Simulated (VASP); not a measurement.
Computed with PBEsol GGA, VASP's PBE PAW potentials (set 64) (plane waves; VASP).

VASP input:

**INCAR**
```
SYSTEM = ZrGe2
PREC = Accurate
ENCUT = 400
EDIFF = 1E-6
NELM = 100
ALGO = Normal
LREAL = .FALSE.
LASPH = .TRUE.
ISMEAR = 1
SIGMA = 0.1
GGA = PS
LMAXMIX = 4
LWAVE = .FALSE.
LCHARG = .FALSE.
IBRION = 2
ISIF = 3
NSW = 60
EDIFFG = -0.02
```

File KPOINTS:
```
Automatic mesh
0
Gamma
8 8 7
0 0 0
```

File POSCAR:
```
ZrGe2
1
    1.9083457364    -7.4279713537    -0.0000000000
    1.9083457364     7.4279713537     0.0000000000
    0.0000000000     0.0000000000     3.7518426225
Ge Zr
4 2
Direct
  0.9397075152   0.0602924848   0.2500000000
  0.0602924848   0.9397075152   0.7500000000
  0.2500410826   0.7499589174   0.2500000000
  0.7499589174   0.2500410826   0.7500000000
  0.6042540813   0.3957459187   0.2500000000
  0.3957459187   0.6042540813   0.7500000000
```

POTCAR, in this order: Ge_d Zr_sv (PBE.64 set). Program: vasp_std.

What VASP printed:

File OSZICAR:
```
       N       E                     dE             d eps       ncg     rms          rms(c)
DAV:   1     0.919165239855E+03    0.91917E+03   -0.31876E+04 10376   0.376E+03
DAV:   2     0.136503877561E+03   -0.78266E+03   -0.75251E+03  8120   0.971E+02
DAV:   3    -0.260501800121E+02   -0.16255E+03   -0.15756E+03  9064   0.250E+02
DAV:   4    -0.428516341707E+02   -0.16801E+02   -0.16526E+02 12016   0.795E+01
DAV:   5    -0.437696471016E+02   -0.91801E+00   -0.91630E+00 11704   0.162E+01    0.214E+01
DAV:   6    -0.421879910626E+02    0.15817E+01   -0.49268E+00 13520   0.182E+01    0.797E+00
DAV:   7    -0.420940617768E+02    0.93929E-01   -0.96050E-01 10720   0.681E+00    0.297E+00
DAV:   8    -0.420793105176E+02    0.14751E-01   -0.94443E-02 11520   0.395E+00    0.630E-01
DAV:   9    -0.420788639423E+02    0.44658E-03   -0.17420E-02 10728   0.144E+00    0.193E-01
DAV:  10    -0.420788989366E+02   -0.34994E-04   -0.28264E-03 11552   0.882E-01    0.532E-02
DAV:  11    -0.420788925229E+02    0.64137E-05   -0.27801E-04 11192   0.344E-01    0.217E-02
DAV:  12    -0.420788984732E+02   -0.59503E-05   -0.10326E-04 10576   0.104E-01    0.681E-03
DAV:  13    -0.420788982975E+02    0.17567E-06   -0.10106E-05 10816   0.446E-02    0.323E-03
DAV:  14    -0.420788987003E+02   -0.40276E-06   -0.10391E-06  5992   0.133E-02
   1 F= -.42078899E+02 E0= -.42078625E+02  d E =-.420789E+02
       N       E                     dE             d eps       ncg     rms          rms(c)
DAV:   1    -0.420977842742E+02   -0.18886E-01   -0.58634E-01  9592   0.491E+00    0.853E-01
DAV:   2    -0.420874109663E+02    0.10373E-01   -0.28929E-02 10096   0.201E+00    0.506E-01
DAV:   3    -0.420814386830E+02    0.59723E-02   -0.91358E-03 12784   0.113E+00    0.933E-02
DAV:   4    -0.420816384502E+02   -0.19977E-03   -0.28430E-03  9472   0.456E-01    0.464E-02
DAV:   5    -0.420816325088E+02    0.59414E-05   -0.10608E-04 12120   0.113E-01    0.205E-02
DAV:   6    -0.420816334844E+02   -0.97561E-06   -0.10685E-05 10304   0.440E-02    0.559E-03
DAV:   7    -0.420816335625E+02   -0.78111E-07   -0.23022E-06  7352   0.197E-02
   2 F= -.42081634E+02 E0= -.42081293E+02  d E =-.273486E-02
       N       E                     dE             d eps       ncg     rms          rms(c)
DAV:   1    -0.420846872184E+02   -0.30537E-02   -0.10233E-01  9792   0.206E+00    0.357E-01
DAV:   2    -0.420828660182E+02    0.18212E-02   -0.50211E-03 10248   0.864E-01    0.211E-01
DAV:   3    -0.420818219903E+02    0.10440E-02   -0.15668E-03 12944   0.477E-01    0.397E-02
DAV:   4    -0.420818593926E+02   -0.37402E-04   -0.51645E-04  9456   0.195E-01    0.195E-02
DAV:   5    -0.420818587610E+02    0.63159E-06   -0.19288E-05 11408   0.493E-02    0.863E-03
DAV:   6    -0.420818591152E+02   -0.35424E-06   -0.15517E-06  6456   0.191E-02
   3 F= -.42081859E+02 E0= -.42081498E+02  d E =-.296041E-02
       N       E                     dE             d eps       ncg     rms          rms(c)
DAV:   1    -0.420843071927E+02   -0.24484E-02   -0.14814E-01 11224   0.301E+00    0.349E-01
DAV:   2    -0.420828083908E+02    0.14988E-02   -0.57052E-03 10472   0.752E-01    0.156E-01
DAV:   3    -0.420822824754E+02    0.52592E-03   -0.12795E-03 12048   0.377E-01    0.667E-02
DAV:   4    -0.420822738140E+02    0.86614E-05   -0.20034E-04 11360   0.175E-01    0.379E-02
DAV:   5    -0.420822565253E+02    0.17289E-04   -0.35225E-05 12784   0.501E-02    0.132E-02
DAV:   6    -0.420822541430E+02    0.23822E-05   -0.47770E-06  9392   0.235E-02    0.545E-03
DAV:   7    -0.420822534201E+02    0.72294E-06   -0.84793E-07  5368   0.831E-03
   4 F= -.42082253E+02 E0= -.42081915E+02  d E =-.394305E-03
       N       E                     dE             d eps       ncg     rms          rms(c)
DAV:   1    -0.420836112483E+02   -0.13571E-02   -0.95550E-02 11216   0.241E+00    0.280E-01
DAV:   2    -0.420826433461E+02    0.96790E-03   -0.36754E-03 10456   0.604E-01    0.125E-01
DAV:   3    -0.420823042475E+02    0.33910E-03   -0.82469E-04 12056   0.303E-01    0.535E-02
DAV:   4    -0.420822981713E+02    0.60762E-05   -0.12979E-04 11344   0.139E-01    0.305E-02
DAV:   5    -0.420822863125E+02    0.11859E-04   -0.22558E-05 12296   0.401E-02    0.105E-02
DAV:   6    -0.420822844821E+02    0.18304E-05   -0.29904E-06  8064   0.188E-02    0.422E-03
DAV:   7    -0.420822839270E+02    0.55512E-06   -0.62385E-07  4976   0.716E-03
   5 F= -.42082284E+02 E0= -.42081961E+02  d E =-.424812E-03
       N       E                     dE             d eps       ncg     rms          rms(c)
DAV:   1    -0.420829902703E+02   -0.70579E-03   -0.92540E-02  9456   0.196E+00    0.182E-01
DAV:   2    -0.420826887861E+02    0.30148E-03   -0.30991E-03 10488   0.535E-01    0.972E-02
DAV:   3    -0.420824768160E+02    0.21197E-03   -0.48005E-04 12752   0.247E-01    0.320E-02
DAV:   4    -0.420824785022E+02   -0.16862E-05   -0.10001E-04 10936   0.118E-01    0.143E-02
DAV:   5    -0.420824778930E+02    0.60926E-06   -0.10499E-05 10392   0.467E-02    0.563E-03
DAV:   6    -0.420824786380E+02   -0.74499E-06   -0.32697E-06  7504   0.146E-02
   6 F= -.42082479E+02 E0= -.42082221E+02  d E =-.194711E-03
       N       E                     dE             d eps       ncg     rms          rms(c)
DAV:   1    -0.420826670584E+02   -0.18917E-03   -0.28903E-02  9472   0.110E+00    0.101E-01
DAV:   2    -0.420825725089E+02    0.94549E-04   -0.96528E-04 10504   0.300E-01    0.542E-02
DAV:   3    -0.420825067054E+02    0.65804E-04   -0.15116E-04 12624   0.140E-01    0.180E-02
DAV:   4    -0.420825077179E+02   -0.10125E-05   -0.31733E-05 10320   0.670E-02    0.812E-03
DAV:   5    -0.420825078073E+02   -0.89380E-07   -0.29192E-06  7488   0.261E-02
   7 F= -.42082508E+02 E0= -.42082284E+02  d E =-.223880E-03
```

**OUTCAR**
```
------------------------ aborting loop because EDIFF is reached ----------------------------------------
  FORCE on cell =-STRESS in cart. coord.  units (eV):
  Direction    XX          YY          ZZ          XY          YZ          ZX
  --------------------------------------------------------------------------------------
  Total       -0.0252187      0.0625817     -0.0599419      0.0000000     -0.0000000      0.0000000
  in kB       -0.3797090      0.9422698     -0.9025240      0.0000000     -0.0000000      0.0000000
  external PRESSURE =      -0.1133211 kB  Pullay stress =       0.0000000 kB
  volume of cell :      106.41
      direct lattice vectors                 reciprocal lattice vectors
     1.894257803 -7.456325256 -0.000000000     0.263955624 -0.067057161 -0.000000000
     1.894257803  7.456325256  0.000000000     0.263955624  0.067057161  0.000000000
     0.000000000 -0.000000000  3.766938206     0.000000000 -0.000000000  0.265467588
  FREE ENERGIE OF THE ION-ELECTRON SYSTEM (eV)
  ---------------------------------------------------
  free  energy   TOTEN  =       -42.0825078073 eV

  energy  without entropy=      -42.0818360899  energy(sigma->0) =      -42.08228390

 reached required accuracy - stopping structural energy minimisation
```
(Selected blocks of OUTCAR.)

File CONTCAR:
```
ZrGe2
   1.00000000000000
     1.8942578031559598   -7.4563252558645248   -0.0000000000000000
     1.8942578031559598    7.4563252558645248    0.0000000000000000
     0.0000000000000000   -0.0000000000000000    3.7669382058285423
  Ge              Zr
     4     2
Direct
     0.9405269147113258    0.0594730852886741    0.2500000000000000
     0.0594730852886741    0.9405269147113258    0.7500000000000000
     0.2498879665079827    0.7501120334920173    0.2500000000000000
     0.7501120334920173    0.2498879665079827    0.7500000000000000
     0.6046708814355379    0.3953291185644619    0.2500000000000000
     0.3953291185644619    0.6046708814355379    0.7500000000000000
```

The structure was generated: ZrGe2 was put into the C49 type (Cmcm), which need not be its known phase. This run relaxes it. Symmetry was kept, so distortions that lower it aren't found. The start is the result of an earlier pass.
